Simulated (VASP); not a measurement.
Here is the system:

```xyz
3
Lattice="0.0000 3.6294 3.6294 3.6294 0.0000 3.6294 3.6294 3.6294 0.0000" Properties=species:S:1:pos:R:3 pbc="T T T"
K      1.8147     1.8147     1.8147
K      5.4440     5.4440     5.4440
S      0.0000     0.0000     0.0000
```

The numbers are results of AM05 GGA, VASP's PBE PAW potentials (set 64) (plane waves; VASP), not measurements. Run with 520 eV cut-off, 5×5×5 Γ-centred mesh, Gaussian smearing of 0.050 eV, potentials K_sv S.

Give the stress tensor in GPa (positive for a compressed cell).

```
1.36  0.00  0.00
0.00  1.36  0.00
0.00  0.00  1.36
```
The pressure is its mean diagonal, 1.36 GPa.

The compound is K2S in the antifluorite structure. This cell is one point of a volume scan, at 0.94 of the reference volume.
